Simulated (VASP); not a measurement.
Calculation: PBE GGA, VASP's PBE PAW potentials (set 64) (plane waves; VASP).

VASP ran on this input.

### POSCAR
```
TiSe
1
    0.0000000000     3.2331620000     3.2331620000
    3.2331620000     0.0000000000     3.2331620000
    3.2331620000     3.2331620000     0.0000000000
Ti Se
1 1
Direct
  0.0000000000   0.0000000000   0.0000000000
  0.2500000000   0.2500000000   0.2500000000
```

INCAR:
```
SYSTEM = TiSe
PREC = Accurate; ENCUT = 400; LREAL = .FALSE.
LASPH = .TRUE.
EDIFF = 1E-6; NELM = 100; ALGO = Normal
LMAXMIX = 4
ISMEAR = 1; SIGMA = 0.1
GGA = PE
IBRION = 2; NSW = 60; ISIF = 3
EDIFFG = -0.01
LWAVE = .FALSE.; LCHARG = .FALSE.
```

KPOINTS:
```
K-points
0
gamma
9 9 9
```

POTCAR, in this order: Ti_sv Se (PBE.64 set). Program: vasp_std.

Output of the run:

File OSZICAR:
```
...
DAV:   9    -0.125037403777E+02   -0.48881E-03   -0.11698E-03  1080   0.386E-01    0.660E-02
DAV:  10    -0.125037165833E+02    0.23794E-04   -0.20847E-04  1351   0.112E-01    0.120E-02
DAV:  11    -0.125037159865E+02    0.59677E-06   -0.40118E-06  1085   0.256E-02
   2 F= -.12503716E+02 E0= -.12503125E+02  d E =-.990751E+00
       N       E                     dE             d eps       ncg     rms          rms(c)
DAV:   1    -0.127512748730E+02   -0.24756E+00   -0.48703E+00  1060   0.302E+01    0.411E+00
DAV:   2    -0.125480781991E+02    0.20320E+00   -0.17588E+00  1112   0.161E+01    0.999E-01
DAV:   3    -0.125126333744E+02    0.35445E-01   -0.14489E-01  1078   0.419E+00    0.364E-01
DAV:   4    -0.125123165805E+02    0.31679E-03   -0.38663E-02  1145   0.130E+00    0.239E-01
DAV:   5    -0.125149485140E+02   -0.26319E-02   -0.57531E-03  1362   0.529E-01    0.152E-01
DAV:   6    -0.125155161222E+02   -0.56761E-03   -0.21435E-03  1216   0.352E-01    0.525E-02
DAV:   7    -0.125154620876E+02    0.54035E-04   -0.45416E-04  1277   0.153E-01    0.434E-02
DAV:   8    -0.125154558232E+02    0.62645E-05   -0.46656E-05  1085   0.733E-02    0.123E-02
DAV:   9    -0.125154551418E+02    0.68133E-06   -0.12128E-05  1085   0.285E-02    0.747E-03
DAV:  10    -0.125154553671E+02   -0.22523E-06   -0.14104E-06   798   0.101E-02
   3 F= -.12515455E+02 E0= -.12514731E+02  d E =-.100249E+01
       N       E                     dE             d eps       ncg     rms          rms(c)
DAV:   1    -0.125277944324E+02   -0.12339E-01   -0.26434E-01  1080   0.692E+00    0.942E-01
DAV:   2    -0.125166697853E+02    0.11125E-01   -0.91022E-02  1117   0.364E+00    0.233E-01
DAV:   3    -0.125148684457E+02    0.18013E-02   -0.78210E-03  1129   0.954E-01    0.872E-02
DAV:   4    -0.125148398245E+02    0.28621E-04   -0.19348E-03  1153   0.309E-01    0.544E-02
DAV:   5    -0.125149936504E+02   -0.15383E-03   -0.35459E-04  1423   0.116E-01    0.255E-02
DAV:   6    -0.125150017737E+02   -0.81233E-05   -0.71863E-05  1197   0.585E-02    0.117E-02
DAV:   7    -0.125150014459E+02    0.32778E-06   -0.13282E-05  1323   0.248E-02    0.381E-03
DAV:   8    -0.125150014038E+02    0.42091E-07   -0.41862E-07   520   0.629E-03
   4 F= -.12515001E+02 E0= -.12514248E+02  d E =-.100204E+01
       N       E                     dE             d eps       ncg     rms          rms(c)
DAV:   1    -0.125150554667E+02   -0.54021E-04   -0.34955E-04  1075   0.251E-01    0.344E-02
DAV:   2    -0.125150401894E+02    0.15277E-04   -0.11669E-04  1117   0.130E-01    0.843E-03
DAV:   3    -0.125150378437E+02    0.23457E-05   -0.10333E-05  1065   0.345E-02    0.344E-03
DAV:   4    -0.125150379112E+02   -0.67539E-07   -0.27835E-06   885   0.121E-02
   5 F= -.12515038E+02 E0= -.12514286E+02  d E =-.365074E-04
       N       E                     dE             d eps       ncg     rms          rms(c)
DAV:   1    -0.125152919688E+02   -0.25413E-03   -0.31745E-03  1075   0.758E-01    0.102E-01
DAV:   2    -0.125151573171E+02    0.13465E-03   -0.10576E-03  1117   0.393E-01    0.253E-02
DAV:   3    -0.125151368454E+02    0.20472E-04   -0.92405E-05  1121   0.103E-01    0.945E-03
DAV:   4    -0.125151373693E+02   -0.52382E-06   -0.24182E-05  1151   0.348E-02    0.632E-03
DAV:   5    -0.125151405042E+02   -0.31349E-05   -0.43129E-06  1335   0.132E-02    0.251E-03
DAV:   6    -0.125151408202E+02   -0.31607E-06   -0.88267E-07   525   0.634E-03
   6 F= -.12515141E+02 E0= -.12514392E+02  d E =-.139416E-03
       N       E                     dE             d eps       ncg     rms          rms(c)
DAV:   1    -0.125151425692E+02   -0.20650E-05   -0.74650E-07   490   0.121E-02    0.120E-03
DAV:   2    -0.125151425455E+02    0.23706E-07   -0.20321E-07   455   0.659E-03
   7 F= -.12515143E+02 E0= -.12514394E+02  d E =-.172523E-05
       N       E                     dE             d eps       ncg     rms          rms(c)
DAV:   1    -0.125151476651E+02   -0.50960E-05   -0.76844E-06  1050   0.383E-02    0.492E-03
DAV:   2    -0.125151472787E+02    0.38646E-06   -0.24552E-06   681   0.196E-02
   8 F= -.12515147E+02 E0= -.12514399E+02  d E =-.645843E-05
       N       E                     dE             d eps       ncg     rms          rms(c)
DAV:   1    -0.125151582229E+02   -0.10558E-04   -0.32523E-05  1005   0.793E-02    0.103E-02
DAV:   2    -0.125151566986E+02    0.15243E-05   -0.10606E-05  1040   0.397E-02    0.257E-03
DAV:   3    -0.125151565071E+02    0.19154E-06   -0.82967E-07   465   0.107E-02
   9 F= -.12515157E+02 E0= -.12514408E+02  d E =-.156868E-04
       N       E                     dE             d eps       ncg     rms          rms(c)
DAV:   1    -0.125151808697E+02   -0.24171E-04   -0.11929E-04  1060   0.149E-01    0.198E-02
DAV:   2    -0.125151754370E+02    0.54327E-05   -0.44463E-05  1261   0.797E-02    0.499E-03
DAV:   3    -0.125151746700E+02    0.76705E-06   -0.32096E-06   789   0.197E-02
  10 F= -.12515175E+02 E0= -.12514427E+02  d E =-.338497E-04
       N       E                     dE             d eps       ncg     rms          rms(c)
DAV:   1    -0.125152337755E+02   -0.58339E-04   -0.48363E-04  1070   0.299E-01    0.401E-02
DAV:   2    -0.125152120644E+02    0.21711E-04   -0.17480E-04  1117   0.159E-01    0.100E-02
DAV:   3    -0.125152090187E+02    0.30458E-05   -0.15015E-05  1108   0.418E-02    0.339E-03
DAV:   4    -0.125152094776E+02   -0.45898E-06   -0.40748E-06   998   0.138E-02
  11 F= -.12515209E+02 E0= -.12514463E+02  d E =-.686574E-04
       N       E                     dE             d eps       ncg     rms          rms(c)
DAV:   1    -0.125153715277E+02   -0.16251E-03   -0.20566E-03  1075   0.612E-01    0.818E-02
DAV:   2    -0.125152842198E+02    0.87308E-04   -0.68063E-04  1117   0.316E-01    0.203E-02
DAV:   3    -0.125152710365E+02    0.13183E-04   -0.59162E-05  1137   0.821E-02    0.754E-03
DAV:   4    -0.125152715150E+02   -0.47841E-06   -0.15735E-05  1174   0.281E-02    0.516E-03
DAV:   5    -0.125152737656E+02   -0.22506E-05   -0.26577E-06  1081   0.107E-02    0.169E-03
DAV:   6    -0.125152740091E+02   -0.24358E-06   -0.10452E-06   628   0.616E-03
  12 F= -.12515274E+02 E0= -.12514530E+02  d E =-.133189E-03
       N       E                     dE             d eps       ncg     rms          rms(c)
DAV:   1    -0.125157739258E+02   -0.50016E-03   -0.82850E-03  1080   0.122E+00    0.166E-01
DAV:   2    -0.125154212751E+02    0.35265E-03   -0.27878E-03  1122   0.638E-01    0.411E-02
DAV:   3    -0.125153665990E+02    0.54676E-04   -0.24083E-04  1129   0.166E-01    0.159E-02
DAV:   4    -0.125153662955E+02    0.30353E-06   -0.60982E-05  1151   0.561E-02    0.965E-03
DAV:   5    -0.125153726171E+02   -0.63216E-05   -0.10108E-05  1414   0.205E-02    0.408E-03
DAV:   6    -0.125153733569E+02   -0.73981E-06   -0.23288E-06   906   0.956E-03
  13 F= -.12515373E+02 E0= -.12514635E+02  d E =-.232537E-03
       N       E                     dE             d eps       ncg     rms          rms(c)
DAV:   1    -0.125170601318E+02   -0.16875E-02   -0.33171E-02  1080   0.245E+00    0.332E-01
DAV:   2    -0.125156534482E+02    0.14067E-02   -0.11111E-02  1122   0.127E+00    0.820E-02
DAV:   3    -0.125154375462E+02    0.21590E-03   -0.96066E-04  1129   0.332E-01    0.314E-02
DAV:   4    -0.125154359373E+02    0.16089E-05   -0.24401E-04  1159   0.112E-01    0.195E-02
DAV:   5    -0.125154585130E+02   -0.22576E-04   -0.40526E-05  1409   0.411E-02    0.813E-03
DAV:   6    -0.125154609674E+02   -0.24544E-05   -0.96321E-06  1190   0.190E-02    0.517E-03
DAV:   7    -0.125154620170E+02   -0.10496E-05   -0.97610E-07   594   0.840E-03    0.414E-04
DAV:   8    -0.125154620025E+02    0.14572E-07   -0.32101E-07   455   0.450E-03
  14 F= -.12515462E+02 E0= -.12514733E+02  d E =-.321182E-03
```

OUTCAR:
```
------------------------ aborting loop because EDIFF is reached ----------------------------------------
  FORCE on cell =-STRESS in cart. coord.  units (eV):
  Direction    XX          YY          ZZ          XY          YZ          ZX
  --------------------------------------------------------------------------------------
  Total       -0.0065404     -0.0065404     -0.0065404      0.0000000      0.0000000      0.0000000
  in kB       -0.2197663     -0.2197663     -0.2197663      0.0000000      0.0000000      0.0000000
  external PRESSURE =      -0.2197663 kB  Pullay stress =       0.0000000 kB
  volume of cell :       47.68
      direct lattice vectors                 reciprocal lattice vectors
     0.000000000  2.878112746  2.878112746    -0.173724952  0.173724952  0.173724952
     2.878112746 -0.000000000  2.878112746     0.173724952 -0.173724952  0.173724952
     2.878112746  2.878112746  0.000000000     0.173724952  0.173724952 -0.173724952
 POSITION                                       TOTAL-FORCE (eV/Angst)
 -----------------------------------------------------------------------------------
      0.00000      0.00000      0.00000         0.000000      0.000000      0.000000
      1.43906      1.43906      1.43906        -0.000000     -0.000000     -0.000000
 -----------------------------------------------------------------------------------
    total drift:                                0.000000      0.000000      0.000000
  FREE ENERGIE OF THE ION-ELECTRON SYSTEM (eV)
  ---------------------------------------------------
  free  energy   TOTEN  =       -12.5154620025 eV

  energy  without entropy=      -12.5132753198  energy(sigma->0) =      -12.51473311

 reached required accuracy - stopping structural energy minimisation
```
(Selected blocks of OUTCAR.)

CONTCAR:
```
TiSe
   1.00000000000000
     0.0000000000000000    2.8781127461202027    2.8781127461202027
     2.8781127461202027   -0.0000000000000000    2.8781127461202027
     2.8781127461202027    2.8781127461202027    0.0000000000000000
  Ti              Se
     1     1
Direct
     0.0000000000000000    0.0000000000000000    0.0000000000000000
     0.2500000000000000    0.2500000000000000    0.2500000000000000
```

File OUTCAR:
```
 val. band max:        5.4243026090   @ k =  -0.3333   0.1111   0.0000

 cond. band min:       5.4659037238   @ k =  -0.3333   0.3333   0.1111


 Fermi energy:         5.4321917335

 k-point     1 :       0.0000    0.0000    0.0000
  band No.  band energies     occupation
      1     -52.2081      2.00000
      2     -28.4974      2.00000
      3     -28.4974      2.00000
      4     -28.4974      2.00000
      5      -9.2212      2.00000
      6       1.2697      2.00000
      7       1.2697      2.00000
      8       1.2697      2.00000
      9       5.5407     -0.06370
     10       5.5407     -0.06370
     11       6.3716     -0.00000
     12       8.6613      0.00000
     13       8.6613      0.00000

 k-point     2 :       0.1111    0.0000    0.0000
  band No.  band energies     occupation
      1     -52.2079      2.00000
      2     -28.5012      2.00000
      3     -28.4980      2.00000
      4     -28.4980      2.00000
      5      -9.1572      2.00000
      6       1.0204      2.00000
      7       1.2971      2.00000
      8       1.2971      2.00000
      9       5.5036      0.07059
     10       5.5036      0.07059
     11       6.7524     -0.00000
     12       8.3280      0.00000
     13       8.5530      0.00000

 k-point     3 :       0.2222    0.0000    0.0000
  band No.  band energies     occupation
      1     -52.2073      2.00000
      2     -28.5110      2.00000
      3     -28.4994      2.00000
      4     -28.4994      2.00000
      5      -8.9902      2.00000
      6       0.5046      2.00000
      7       1.3611      2.00000
      8       1.3611      2.00000
      9       5.4662      0.45969
     10       5.4662      0.45969
     11       7.0111     -0.00000
     12       8.1472      0.00000
     13       8.2259      0.00000

 k-point     4 :       0.3333    0.0000    0.0000
  band No.  band energies     occupation
      1     -52.2067      2.00000
      2     -28.5220      2.00000
      3     -28.5009      2.00000
...
```

Energy and stress use the plane-wave basis of the starting cell.

The structure was generated: TiSe was put into the zinc blende type (F-43m), which need not be its known phase. This run relaxes it. Symmetry was kept, so distortions that lower it aren't found. The run isn't spin-polarised, so a magnetic state, which may lie lower, wasn't tried. The result is a metal: the printed band maximum and minimum are only the mesh levels next to the Fermi energy, not the edges of a gap.
